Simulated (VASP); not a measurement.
Method: optB86b-vdW, VASP's PBE PAW potentials (set 64) (plane waves; VASP).

VASP ran on this input.

### POSCAR
```
MnAs
1
    1.8119583247    -3.1384034181     0.0000000000
    1.8119583247     3.1384034181     0.0000000000
    0.0000000000     0.0000000000     5.4372134682
Mn As
2 2
Direct
  0.0000000000   0.0000000000   0.5000000000
  0.0000000000   0.0000000000   0.0000000000
  0.3333330000   0.6666670000   0.2500000000
  0.6666670000   0.3333330000   0.7500000000
```

### KPOINTS
```
kpoints
0
G
11 11 7
```

**INCAR**
```
SYSTEM = MnAs
PREC = Accurate
ENCUT = 520
EDIFF = 1E-7
NELM = 100
ALGO = Normal
LREAL = .FALSE.
LASPH = .TRUE.
ISMEAR = -5
GGA = MK
PARAM1 = 0.1234
PARAM2 = 1.0
LUSE_VDW = .TRUE.
AGGAC = 0.0
LMAXMIX = 4
ISPIN = 2
MAGMOM = 2.7 2.7 -0.1 -0.1
LORBIT = 11
LWAVE = .FALSE.
LCHARG = .TRUE.
NEDOS = 601
ISIF = 2
LEFG = .TRUE.
```

POTCAR, in this order: Mn_pv As (PBE.64 set). Program: vasp_std.

What VASP printed:

OUTCAR:
```
 ion  position               nearest neighbor table
   1  0.000  0.000  0.500-   3 2.50   4 2.50   4 2.50   3 2.50   4 2.50   3 2.50   2 2.72   2 2.72
  LATTYP: Found a hexagonal cell.
 ALAT       =     3.6239162497
 C/A-ratio  =     1.5003695156
 Subroutine PRICEL returns:
 Original cell was already a primitive cell.
 Subroutine GETGRP returns: Found 24 space group operations
The static configuration has the point symmetry D_3d.
 The point group associated with its full space group is D_6h.
The dynamic configuration has the point symmetry D_3d.
The overall configuration has the point symmetry D_3d.
 Subroutine INISYM returns: Found 24 space group operations
 Subroutine IBZKPT returns following result:
 Found     64 irreducible k-points:

 Following reciprocal coordinates:
            Coordinates               Weight
  0.000000  0.000000  0.000000      1.000000
  0.090909  0.000000  0.000000      6.000000
  0.181818  0.000000  0.000000      6.000000
  0.272727  0.000000  0.000000      6.000000
  0.363636  0.000000  0.000000      6.000000
  0.454545  0.000000  0.000000      6.000000
  0.090909  0.090909  0.000000      6.000000
  0.181818  0.090909  0.000000     12.000000
  0.272727  0.090909  0.000000     12.000000
  0.363636  0.090909  0.000000     12.000000
  0.454545  0.090909  0.000000      6.000000
  0.181818  0.181818  0.000000      6.000000
  0.272727  0.181818  0.000000     12.000000
  0.363636  0.181818  0.000000     12.000000
  0.272727  0.272727  0.000000      6.000000
  0.363636  0.272727  0.000000      6.000000
  0.000000  0.000000  0.142857      2.000000
  0.090909  0.000000  0.142857     12.000000
  0.181818  0.000000  0.142857     12.000000
  0.272727  0.000000  0.142857     12.000000
  0.363636  0.000000  0.142857     12.000000
  0.454545  0.000000  0.142857     12.000000
...
```

**OSZICAR**
```
       N       E                     dE             d eps       ncg     rms          rms(c)
DAV:   1     0.356404281438E+03    0.35640E+03   -0.19781E+04  6632   0.156E+03
DAV:   2    -0.109937104859E+01   -0.35750E+03   -0.34593E+03  6458   0.438E+02
DAV:   3    -0.212711685463E+02   -0.20172E+02   -0.19549E+02  7613   0.110E+02
DAV:   4    -0.217213842204E+02   -0.45022E+00   -0.44776E+00  6881   0.156E+01
DAV:   5    -0.217272441117E+02   -0.58599E-02   -0.58427E-02  7443   0.209E+00    0.180E+01
DAV:   6    -0.228902577583E+02   -0.11630E+01   -0.40405E+01  6679   0.656E+01    0.206E+01
DAV:   7    -0.190511733835E+02    0.38391E+01   -0.16574E+01  6532   0.456E+01    0.511E+00
DAV:   8    -0.191207503452E+02   -0.69577E-01   -0.10328E+00  6629   0.540E+00    0.278E+00
DAV:   9    -0.191052074887E+02    0.15543E-01   -0.13435E-01  6727   0.340E+00    0.899E-01
DAV:  10    -0.191062857792E+02   -0.10783E-02   -0.14424E-02  6711   0.847E-01    0.479E-01
DAV:  11    -0.191061653623E+02    0.12042E-03   -0.25373E-03  7100   0.462E-01    0.154E-01
DAV:  12    -0.191061549700E+02    0.10392E-04   -0.37474E-04  7842   0.172E-01    0.476E-02
DAV:  13    -0.191061335791E+02    0.21391E-04   -0.44379E-05  6971   0.421E-02    0.185E-02
DAV:  14    -0.191060515249E+02    0.82054E-04   -0.92813E-06  6933   0.246E-02    0.797E-03
DAV:  15    -0.191060501560E+02    0.13689E-05   -0.96587E-07  6693   0.745E-03    0.267E-03
DAV:  16    -0.191060493180E+02    0.83793E-06   -0.24569E-07  5483   0.338E-03    0.133E-03
DAV:  17    -0.191060491205E+02    0.19750E-06   -0.32621E-08  3335   0.127E-03    0.584E-04
DAV:  18    -0.191060491931E+02   -0.72574E-07   -0.10363E-08  3283   0.840E-04
   1 F= -.19106049E+02 E0= -.19106049E+02  d E =0.000000E+00  mag=     5.2011
```

**OUTCAR**
```
------------------------ aborting loop because EDIFF is reached ----------------------------------------
  FORCE on cell =-STRESS in cart. coord.  units (eV):
  Direction    XX          YY          ZZ          XY          YZ          ZX
  --------------------------------------------------------------------------------------
  Total       -0.3893144     -0.3893143     -0.3745026      0.0000000      0.0000000      0.0000000
  in kB      -10.0866669    -10.0866639     -9.7029112      0.0000000      0.0000000      0.0000000
  external PRESSURE =      -9.9587473 kB  Pullay stress =       0.0000000 kB
  volume of cell :       61.84
      direct lattice vectors                 reciprocal lattice vectors
     1.811958325 -3.138403418  0.000000000     0.275944536 -0.159316676  0.000000000
     1.811958325  3.138403418  0.000000000     0.275944536  0.159316676  0.000000000
     0.000000000  0.000000000  5.437213468     0.000000000  0.000000000  0.183917738
 POSITION                                       TOTAL-FORCE (eV/Angst)
 -----------------------------------------------------------------------------------
      0.00000      0.00000      2.71861         0.000000      0.000000      0.000000
      0.00000      0.00000      0.00000         0.000000      0.000000      0.000000
      1.81196      1.04614      1.35930         0.000000      0.000000      0.000000
      1.81196     -1.04614      4.07791        -0.000000     -0.000000     -0.000000
 -----------------------------------------------------------------------------------
    total drift:                                0.000000      0.000000      0.000000
  FREE ENERGIE OF THE ION-ELECTRON SYSTEM (eV)
  ---------------------------------------------------
  free  energy   TOTEN  =       -19.1060491931 eV

  energy  without entropy=      -19.1060491931  energy(sigma->0) =      -19.10604919

 total charge

# of ion       s       p       d       tot
------------------------------------------
    1        0.299   6.281   5.167  11.747
    2        0.299   6.281   5.167  11.747
    3        1.216   1.549   0.068   2.834
    4        1.216   1.549   0.068   2.834
--------------------------------------------------
tot          3.031  15.661  10.469  29.161

 magnetization (x)

# of ion       s       p       d       tot
------------------------------------------
    1        0.026   0.022   2.605   2.652
    2        0.026   0.022   2.605   2.652
    3       -0.002  -0.106   0.006  -0.101
    4       -0.002  -0.106   0.006  -0.101
--------------------------------------------------
tot          0.048  -0.168   5.222   5.102

 Electric field gradients after diagonalization (V/A^2)
 (convention: |V_zz| > |V_xx| > |V_yy|)
----------------------------------------------------------------------
 ion       V_xx      V_yy      V_zz     asymmetry (V_yy - V_xx)/ V_zz
----------------------------------------------------------------------
   1      22.403    22.391   -44.794       0.000
   2      22.403    22.391   -44.794       0.000
   3     -10.781   -10.781    21.562       0.000
   4     -10.781   -10.781    21.562       0.000
```
(Selected blocks of OUTCAR.)

OUTCAR:
```
 val. band max:        7.6920525187   @ k =   0.0909   0.0000   0.1429

 cond. band min:       7.5885975323   @ k =   0.2727   0.1818   0.4286


 Fermi energy:         7.6454635394

 spin component 1

 k-point     1 :       0.0000    0.0000    0.0000
  band No.  band energies     occupation
      1     -41.7662      1.00000
      2     -41.7662      1.00000
      3     -41.7497      1.00000
      4     -41.7497      1.00000
      5     -41.6140      1.00000
      6     -41.4521      1.00000
      7      -6.0899      1.00000
      8      -3.0890      1.00000
      9       0.8623      1.00000
     10       3.3336      1.00000
     11       3.3336      1.00000
     12       4.2616      1.00000
     13       4.8833      1.00000
     14       4.8833      1.00000
     15       5.1972      1.00000
     16       5.1972      1.00000
     17       6.2783      1.00000
     18       6.2783      1.00000
     19       7.8702      0.00000
     20       8.3183      0.00000
     21       8.3184      0.00000
     22       9.5567      0.00000
     23      11.0695      0.00000
     24      11.0695      0.00000
     25      11.6750      0.00000

 k-point     2 :       0.0909    0.0000    0.0000
  band No.  band energies     occupation
      1     -41.7671      1.00000
      2     -41.7664      1.00000
      3     -41.7504      1.00000
      4     -41.7499      1.00000
      5     -41.6138      1.00000
      6     -41.4520      1.00000
      7      -5.9808      1.00000
      8      -3.0767      1.00000
      9       0.9916      1.00000
     10       3.3068      1.00000
     11       3.3651      1.00000
     12       4.2316      1.00000
     13       4.7686      1.00000
     14       4.8246      1.00000
     15       5.0776      1.00000
     16       5.2411      1.00000
     17       6.2306      1.00000
     18       6.2745      1.00000
     19       7.7438      0.40844
     20       7.8415     -0.00236
     21       8.1632      0.00000
...
```

For a metal the tetrahedron method with Blöchl corrections gives inexact stress and forces.

The compound is MnAs in the NiAs type structure. It was relaxed first, which changed the volume by -9 %.
